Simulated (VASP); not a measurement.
# GdSBr in VASP: further runs

The runs below take GdSBr through single point, with PBE+D3(BJ)+U.

Everything below comes from runs of VASP 6.6.1. Logs are shortened: lines on timing, memory, paths and dates and some standing lists are left out, and cuts for length are marked.

### Step 1. The structure

The cell holds a slab with vacuum, 3 atoms: a = 4.099 Å, b = 4.099 Å, c = 32.000 Å, α = 90.00°, β = 90.00°, γ = 120.00°.

The cell was built by a generator and needn't be a form met in nature.

### Step 2. Single point, PBE+D3(BJ)+U, collinear spin, typed start

The input, INCAR:

```
PREC = Accurate
ENCUT = 520
EDIFF = 1E-6
ISMEAR = 0
SIGMA = 0.02
LREAL = F
LASPH = T
NELM = 150
ALGO = Normal
ISIF = 2
LWAVE = F
LCHARG = T
ISPIN = 2
MAGMOM = 7.66 0 0
LORBIT = 11
LMAXMIX = 6
LDAU = T
LDAUTYPE = 2
LDAUL = 3 -1 -1
LDAUU = 6 0 0
LDAUJ = 0 0 0
LDAUPRINT = 1
LDIPOL = T
IDIPOL = 3
DIPOL = 0.5 0.5 0.500
GGA = PE
IVDW = 12
LELF = T
LVHAR = T
LVACPOTAV = T
NBANDS = 26
```

The input, KPOINTS:

```
regular mesh
0
Gamma
  6 6 1
```

The input, POSCAR:

```
GdSBr
1.0
    4.0989037831      0.0000000000      0.0000000000
   -2.0494518916      3.5497548038      0.0000000000
    0.0000000000      0.0000000000     32.0000000000
Gd S Br
1 1 1
Direct
    0.0000000000      0.0000000000      0.5068006196
    0.3333333333      0.6666666667      0.5445140126
    0.6666666667      0.3333333333      0.4486853677
```

Potentials or basis: VASP PAW PBE potentials, release 64 (Gd, S, Br).

Command:

```sh
$ cat potpaw_PBE.64/Gd/POTCAR potpaw_PBE.64/S/POTCAR potpaw_PBE.64/Br/POTCAR > POTCAR
$ mpirun -np 1 vasp_std > vasp.out
```

OUTCAR:

```text
PREC = Accurate
   ENCUT = 520
   EDIFF = 1E-6
   ISMEAR = 0
   LREAL = F
   LASPH = T
   NELM = 150
   ISIF = 2
   ISPIN = 2
   LORBIT = 11
   GGA = PE
   IVDW = 12
 IVDW          = 12

 ion  position               nearest neighbor table
   1  0.000  0.000  0.507-   2 2.66   2 2.66   2 2.66   3 3.01   3 3.01   3 3.01
   2  0.333  0.667  0.545-   1 2.66   1 2.66   1 2.66
   3  0.667  0.333  0.449-   1 3.01   1 3.01   1 3.01

  LATTYP: Found a hexagonal cell.
 ALAT       =     4.0989037831
 C/A-ratio  =     7.8069653969

  Lattice vectors:

 A1 = (   4.0989037831,   0.0000000000,   0.0000000000)
 A2 = (  -2.0494518916,   3.5497548038,   0.0000000000)
 A3 = (   0.0000000000,   0.0000000000,  32.0000000000)

Analysis of symmetry for initial positions (statically):
=====================================================================
 Subroutine PRICEL returns:
 Original cell was already a primitive cell.

 Routine SETGRP: Setting up the symmetry group for a
 hexagonal supercell.

 Subroutine GETGRP returns: Found  6 space group operations
 (whereof  6 operations were pure point group operations)
 out of a pool of 24 trial point group operations.

The static configuration has the point symmetry C_3v.

Analysis of symmetry for dynamics (positions and initial velocities):
=====================================================================
 Subroutine PRICEL returns:
 Original cell was already a primitive cell.

 Routine SETGRP: Setting up the symmetry group for a
 hexagonal supercell.

 Subroutine GETGRP returns: Found  6 space group operations
 (whereof  6 operations were pure point group operations)
 out of a pool of 24 trial point group operations.

The dynamic configuration has the point symmetry C_3v.

Analysis of structural, dynamic, and magnetic symmetry:
=====================================================================
 Subroutine PRICEL returns:
 Original cell was already a primitive cell.

 Routine SETGRP: Setting up the symmetry group for a
 hexagonal supercell.

 Subroutine GETGRP returns: Found  6 space group operations
 (whereof  6 operations were pure point group operations)
 out of a pool of 24 trial point group operations.

The overall configuration has the point symmetry C_3v.

 Subroutine INISYM returns: Found  6 space group operations
 (whereof  6 operations are pure point group operations),
 and found     1 'primitive' translations

----------------------------------------------------------------------------------------

                                     Primitive cell

  volume of cell :     465.6033

  direct lattice vectors                    reciprocal lattice vectors
[... 122 lines left out ...]
  0.0012  0.0000 -0.0000  0.9918  0.0000 -0.0000 -0.0000
  0.0000 -0.0004 -0.0000  0.0000  0.9914  0.0000 -0.0000
 -0.0000 -0.0000 -0.0004 -0.0000  0.0000  0.9924  0.0000
 -0.0000  0.0000 -0.0000 -0.0000 -0.0000  0.0000  0.9914

spin component  2

  0.0072  0.0000 -0.0000  0.0052  0.0000 -0.0000 -0.0000
  0.0000  0.0072 -0.0000  0.0000 -0.0017  0.0000  0.0000
 -0.0000 -0.0000  0.0035 -0.0000 -0.0000 -0.0017 -0.0000
  0.0052  0.0000 -0.0000  0.0043  0.0000 -0.0000 -0.0000
  0.0000 -0.0017 -0.0000  0.0000  0.0035  0.0000 -0.0000
 -0.0000  0.0000 -0.0017 -0.0000  0.0000  0.0072  0.0000
 -0.0000  0.0000 -0.0000 -0.0000 -0.0000  0.0000  0.0041

 occupancies and eigenvectors

  o =  0.0004  v =  0.0000  0.0000  0.0000  0.0000  0.0000  0.0000  0.0000 -0.6038 -0.0000 -0.0000  0.7972  0.0000  0.0000  0.0000      0.0000  0.0000  0.0000  0.0000  0.0000  0.0000  0.0000  0.0000  0.0000  0.0000  0.0000  0.0000  0.0000  0.0000
  o =  0.0028  v =  0.0000  0.0000  0.0000  0.0000  0.0000  0.0000  0.0000  0.0000  0.1738  0.8200  0.0000  0.4372  0.3260  0.0000      0.0000  0.0000  0.0000  0.0000  0.0000  0.0000  0.0000  0.0000  0.0000  0.0000  0.0000  0.0000  0.0000  0.0000
  o =  0.0028  v =  0.0000  0.0000  0.0000  0.0000  0.0000  0.0000  0.0000  0.0000 -0.3260  0.4372  0.0000 -0.8200  0.1738 -0.0000      0.0000  0.0000  0.0000  0.0000  0.0000  0.0000  0.0000  0.0000  0.0000  0.0000  0.0000  0.0000  0.0000  0.0000
  o =  0.0041  v =  0.0000  0.0000  0.0000  0.0000  0.0000  0.0000  0.0000 -0.0000  0.0000  0.0000  0.0000  0.0000  0.0000 -1.0000      0.0000  0.0000  0.0000  0.0000  0.0000  0.0000  0.0000  0.0000  0.0000  0.0000  0.0000  0.0000  0.0000  0.0000
  o =  0.0078  v =  0.0000  0.0000  0.0000  0.0000  0.0000  0.0000  0.0000  0.0000  0.4373 -0.3260  0.0000 -0.1738  0.8199  0.0000      0.0000  0.0000  0.0000  0.0000  0.0000  0.0000  0.0000  0.0000  0.0000  0.0000  0.0000  0.0000  0.0000  0.0000
  o =  0.0078  v =  0.0000  0.0000  0.0000  0.0000  0.0000  0.0000  0.0000  0.0000 -0.8199 -0.1738  0.0000  0.3260  0.4373 -0.0000      0.0000  0.0000  0.0000  0.0000  0.0000  0.0000  0.0000  0.0000  0.0000  0.0000  0.0000  0.0000  0.0000  0.0000
  o =  0.0111  v =  0.0000  0.0000  0.0000  0.0000  0.0000  0.0000  0.0000 -0.7972 -0.0000  0.0000 -0.6038 -0.0000  0.0000  0.0000      0.0000  0.0000  0.0000  0.0000  0.0000  0.0000  0.0000  0.0000  0.0000  0.0000  0.0000  0.0000  0.0000  0.0000
  o =  0.9908  v = -0.6350 -0.0000 -0.0000  0.7725  0.0000  0.0000  0.0000  0.0000  0.0000  0.0000  0.0000  0.0000  0.0000  0.0000      0.0000  0.0000  0.0000  0.0000  0.0000  0.0000  0.0000  0.0000  0.0000  0.0000  0.0000  0.0000  0.0000  0.0000
  o =  0.9912  v = -0.0000 -0.1704 -0.8213 -0.0000 -0.4439 -0.3153 -0.0000  0.0000  0.0000  0.0000  0.0000  0.0000  0.0000  0.0000      0.0000  0.0000  0.0000  0.0000  0.0000  0.0000  0.0000  0.0000  0.0000  0.0000  0.0000  0.0000  0.0000  0.0000
  o =  0.9912  v = -0.0000  0.3153 -0.4439 -0.0000  0.8213 -0.1704  0.0000  0.0000  0.0000  0.0000  0.0000  0.0000  0.0000  0.0000      0.0000  0.0000  0.0000  0.0000  0.0000  0.0000  0.0000  0.0000  0.0000  0.0000  0.0000  0.0000  0.0000  0.0000
  o =  0.9914  v = -0.0000  0.0000  0.0000  0.0000  0.0000  0.0000 -1.0000  0.0000  0.0000  0.0000  0.0000  0.0000  0.0000  0.0000      0.0000  0.0000  0.0000  0.0000  0.0000  0.0000  0.0000  0.0000  0.0000  0.0000  0.0000  0.0000  0.0000  0.0000
  o =  0.9926  v = -0.0000 -0.4439  0.3153 -0.0000  0.1704 -0.8212 -0.0000  0.0000  0.0000  0.0000  0.0000  0.0000  0.0000  0.0000      0.0000  0.0000  0.0000  0.0000  0.0000  0.0000  0.0000  0.0000  0.0000  0.0000  0.0000  0.0000  0.0000  0.0000
  o =  0.9926  v = -0.0000  0.8212  0.1704 -0.0000 -0.3153 -0.4439  0.0000  0.0000  0.0000  0.0000  0.0000  0.0000  0.0000  0.0000      0.0000  0.0000  0.0000  0.0000  0.0000  0.0000  0.0000  0.0000  0.0000  0.0000  0.0000  0.0000  0.0000  0.0000
  o =  0.9933  v = -0.7725 -0.0000  0.0000 -0.6350 -0.0000  0.0000  0.0000  0.0000  0.0000  0.0000  0.0000  0.0000  0.0000  0.0000      0.0000  0.0000  0.0000  0.0000  0.0000  0.0000  0.0000  0.0000  0.0000  0.0000  0.0000  0.0000  0.0000  0.0000

 number of electron      30.9999990 magnetization       7.0000024

 dipolmoment           0.000000      0.000000      0.055701 electrons x Angstroem

 Free energy of the ion-electron system (eV)
  ---------------------------------------------------
  ext. energy  EPLUGINS =         0.00000000
  ---------------------------------------------------
  free energy    TOTEN  =       -22.93996153 eV

  energy without entropy =      -22.93996153  energy(sigma->0) =      -22.93996153

 E-fermi :  -5.4253     XC(G=0):  -1.9724

 val. band max:       -5.6668027501   @ k =   0.1667   0.1667   0.0000
 cond. band min:      -2.1420368892   @ k =   0.3333   0.0000   0.0000
 fundamental gap:      3.5247658609
 Fermi energy:        -5.4252597312

 spin component 1

 k-point     1 :       0.0000    0.0000    0.0000
  band No.  band energies     occupation
      1     -49.2827      1.00000
      2     -26.7138      1.00000
      3     -26.5367      1.00000
      4     -26.5367      1.00000
      5     -19.2521      1.00000
      6     -15.7582      1.00000
[... 192 lines left out ...]
     25       2.8081      0.00000
     26       3.3608      0.00000
 Fermi energy:        -5.4252597312

 spin component 2

 k-point     1 :       0.0000    0.0000    0.0000
  band No.  band energies     occupation
      1     -46.1362      1.00000
      2     -24.5699      1.00000
      3     -24.3184      1.00000
      4     -24.3184      1.00000
      5     -19.2310      1.00000
      6     -15.6960      1.00000
[... 192 lines left out ...]
     25       3.1770      0.00000
     26       3.5284      0.00000

------------------------ aborting loop because EDIFF is reached ----------------------------------------

 Edisp (eV)   -0.62929

 E8    (eV) :    -0.2966

  FORCE on cell =-STRESS in cart. coord.  units (eV):
  Direction    XX          YY          ZZ          XY          YZ          ZX
  --------------------------------------------------------------------------------------
  -------------------------------------------------------------------------------------
  Total       0.04977     0.04977     0.00499    -0.00000     0.00000     0.00000
  in kB       0.17128     0.17128     0.01718    -0.00000     0.00000     0.00000
  external pressure =        0.12 kB  Pullay stress =        0.00 kB

 VOLUME and BASIS-vectors are now :
 -----------------------------------------------------------------------------
  energy-cutoff  :      520.00
  volume of cell :      465.60
      direct lattice vectors                 reciprocal lattice vectors
     4.098903783  0.000000000  0.000000000     0.243967669  0.140854799  0.000000000
    -2.049451892  3.549754804  0.000000000     0.000000000  0.281709598  0.000000000
     0.000000000  0.000000000 32.000000000     0.000000000  0.000000000  0.031250000

 POSITION                                       TOTAL-FORCE (eV/Angst)
 -----------------------------------------------------------------------------------
      0.00000      0.00000     16.21762        -0.000000      0.000000     -0.005509
     -0.00000      2.36650     17.42445        -0.000000      0.000000      0.014393
      2.04945      1.18325     14.35793         0.000000     -0.000000     -0.008884
 -----------------------------------------------------------------------------------
    total drift:                               -0.000000     -0.000000      0.003822

  FREE ENERGIE OF THE ION-ELECTRON SYSTEM (eV)
  ---------------------------------------------------
  free  energy   TOTEN  =       -23.5692509559 eV

  energy  without entropy=      -23.5692509559  energy(sigma->0) =      -23.56925096

 vacuum level on the upper side and lower side of the slab         1.802         1.109

 total charge

# of ion       s       p       d       f       tot
--------------------------------------------------
    1        2.032   5.636   0.486   6.973  15.128
    2        1.333   2.455   0.000   0.000   3.787
    3        1.608   3.275   0.010   0.000   4.893
--------------------------------------------------
tot          4.973  11.365   0.497   6.973  23.808

 magnetization (x)

# of ion       s       p       d       f       tot
--------------------------------------------------
    1       -0.005  -0.088   0.053   6.901   6.861
    2       -0.004  -0.045   0.000   0.000  -0.048
    3       -0.001  -0.019   0.001   0.000  -0.020
--------------------------------------------------
tot         -0.010  -0.152   0.053   6.901   6.793
```

Run time: 10 min. Hardware: 1 thread of Intel Xeon Platinum 8559C (Emerald Rapids), shared host; peak memory 0.77 GiB.

What came out:

```
Free energy                                           : -23.5693 eV
Largest force                                         : 0.014 eV/Å
Band gap on the k mesh                                : 3.52 eV, indirect (least direct gap 3.61 eV)
Net moment                                            : 7.00 μB per cell
Site moments                                          : Gd +6.86; S -0.05; Br -0.02 μB
Valence electrons inside the program's atomic spheres : Gd 15.13; S 3.79; Br 4.89
Dispersion energy per atom                            : -0.210 eV
Ionisation potential of the upper face                : 7.47 eV
```

Forces in eV/Å, atoms in the order of the input:
```
Gd   0.000  0.000 -0.006
S    0.000  0.000  0.014
Br   0.000  0.000 -0.009
```

Levels at points of the mesh, in eV from the valence-band top:
Spin up:
| k point | band 15 | band 16 | band 17 | band 18 | band 19 | band 20 | band 21 | band 22 | band 23 | band 24 |
| --- | --- | --- | --- | --- | --- | --- | --- | --- | --- | --- |
| (0.00, 0.00, 0.00) | -1.58 | -1.58 | -0.27 | -0.09 | -0.09 | 3.92 | 3.92 | 4.27 | 5.44 | 6.47 |
| (0.50, 0.00, 0.00) | -1.97 | -1.55 | -0.90 | -0.27 | -0.15 | 3.54 | 5.17 | 5.44 | 5.89 | 6.66 |
Spin down:
```
           k point  band 8  band 9  band 10  band 11  band 12  band 13  band 14  band 15  band 16  band 17
(0.00, 0.00, 0.00)   -1.48   -1.48    -0.35    -0.16    -0.16     4.59     4.59     4.64     4.86     5.01
(0.50, 0.00, 0.00)   -1.88   -1.51    -0.87    -0.22    -0.10     3.93     4.89     4.95     4.99     5.09
```

Eigenvalues of the final occupation matrices:
```csv
site,spin,trace,eigenvalues
site 1 f,1,6.94,0.99 0.99 0.99 0.99 0.99 0.99 0.99
site 1 f,2,0.04,0.00 0.00 0.00 0.00 0.01 0.01 0.01
```

Caveat: spin-orbit coupling is left out, which moves the levels of the heavy elements.

(Continued in part 2 of 2.)
